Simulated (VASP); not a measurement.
Computed with PBE GGA, VASP's PBE PAW potentials (set 64) (plane waves; VASP).

The input files of a VASP run:

### POSCAR
```
As
7.448390
  0.5000000000  -0.2465467034   0.0000000000
  0.5000000000   0.2465467034   0.0000000000
  0.3695319391   0.0000000000   0.4250154731
As
2
Direct
  0.2270000000   0.2270000000   0.2270000000
  0.7764260000   0.7764260000   0.7730000000
```

**KPOINTS**
```
Regular mesh
0
G
  11 11 10
```

**INCAR**
```
! general
SYSTEM =As
PREC   =Accurate
ENCUT  =575
LREAL  =F
LASPH  =T

! electronic loop
EDIFF  =1E-6
NELM   =100
ALGO   =Normal
LMAXMIX=4

! smearing
ISMEAR =1
SIGMA  =0.1

! functional
GGA    =PE

! ions
ISIF   =2

! output
LWAVE  =F
LCHARG =F
```

POTCAR, in this order: As (PBE.64 set). Program: vasp_std.

The run wrote:

File OUTCAR:
```
 ion  position               nearest neighbor table
   1  0.227  0.227  0.227-   2 2.49   2 2.49   2 2.53
   2  0.776  0.776  0.773-   1 2.49   1 2.49   1 2.53
  LATTYP: Found a base centered monoclinic cell.
 ALAT       =     6.6229560565
 B/A-ratio  =     0.5545487496
 C/A-ratio  =     0.6333906556
 COS(beta)  =    -0.5288747043
 Subroutine PRICEL returns:
 Original cell was already a primitive cell.
 Subroutine GETGRP returns: Found  4 space group operations
The static configuration has the point symmetry C_1h.
 The point group associated with its full space group is C_2h.
The dynamic configuration has the point symmetry C_1h.
 Subroutine INISYM returns: Found  4 space group operations
 Subroutine IBZKPT returns following result:
 Found    336 irreducible k-points:

 Following reciprocal coordinates:
            Coordinates               Weight
  0.000000  0.000000  0.000000      1.000000
  0.090909 -0.000000  0.000000      4.000000
  0.181818 -0.000000  0.000000      4.000000
  0.272727 -0.000000  0.000000      4.000000
  0.363636 -0.000000  0.000000      4.000000
...
```

### OSZICAR
```
       N       E                     dE             d eps       ncg     rms          rms(c)
DAV:   1     0.334290816042E+02    0.33429E+02   -0.46170E+03  6048   0.100E+03
DAV:   2    -0.796163404380E+01   -0.41391E+02   -0.40236E+02  9104   0.126E+02
DAV:   3    -0.931923777462E+01   -0.13576E+01   -0.13514E+01  7229   0.278E+01
DAV:   4    -0.932641683986E+01   -0.71791E-02   -0.71757E-02  7540   0.208E+00
DAV:   5    -0.932643616451E+01   -0.19325E-04   -0.19324E-04  6855   0.971E-02    0.341E+00
DAV:   6    -0.931321227812E+01    0.13224E-01   -0.73474E-03  6700   0.646E-01    0.206E+00
DAV:   7    -0.930704876868E+01    0.61635E-02   -0.15310E-02  6491   0.971E-01    0.847E-02
DAV:   8    -0.930718069884E+01   -0.13193E-03   -0.51688E-04  6295   0.174E-01    0.347E-02
DAV:   9    -0.930723006260E+01   -0.49364E-04   -0.75241E-05  7000   0.688E-02    0.128E-02
DAV:  10    -0.930723054117E+01   -0.47857E-06   -0.55475E-06  6855   0.163E-02
   1 F= -.93072305E+01 E0= -.93073182E+01  d E =0.262975E-03
```

File OUTCAR:
```
------------------------ aborting loop because EDIFF is reached ----------------------------------------
  FORCE on cell =-STRESS in cart. coord.  units (eV):
  Direction    XX          YY          ZZ          XY          YZ          ZX
  --------------------------------------------------------------------------------------
  Total        0.6819878      1.7232406      0.9113712      0.0000000      0.0000000      0.2195621
  in kB       25.2345753     63.7625008     33.7221098      0.0000000      0.0000000      8.1241291
  external PRESSURE =      40.9063953 kB  Pullay stress =       0.0000000 kB
  volume of cell :       43.30
      direct lattice vectors                 reciprocal lattice vectors
     3.724195000 -1.836376000  0.000000000     0.134257202 -0.272275395 -0.116730631
     3.724195000  1.836376000  0.000000000     0.134257202  0.272275395 -0.116730631
     2.752418000  0.000000000  3.165681000     0.000000000  0.000000000  0.315887798
 POSITION                                       TOTAL-FORCE (eV/Angst)
 -----------------------------------------------------------------------------------
      2.31558      0.00000      0.71861         0.372842      0.000000      0.134158
      7.91074      0.00000      2.44707        -0.372842      0.000000     -0.134158
 -----------------------------------------------------------------------------------
    total drift:                               -0.000000      0.000000     -0.000000
  FREE ENERGIE OF THE ION-ELECTRON SYSTEM (eV)
  ---------------------------------------------------
  free  energy   TOTEN  =        -9.3072305412 eV

  energy  without entropy=       -9.3074935162  energy(sigma->0) =       -9.30731820
```
(Selected blocks of OUTCAR.)

The crystal is As in a distorted a7 structure: the cell is strained and an atom displaced, which lowers the symmetry from R-3m to C2/m. The cell was not relaxed at this level. The run is one of a series of settings (ENCUT = 575 against the base run), some of them coarse on purpose.
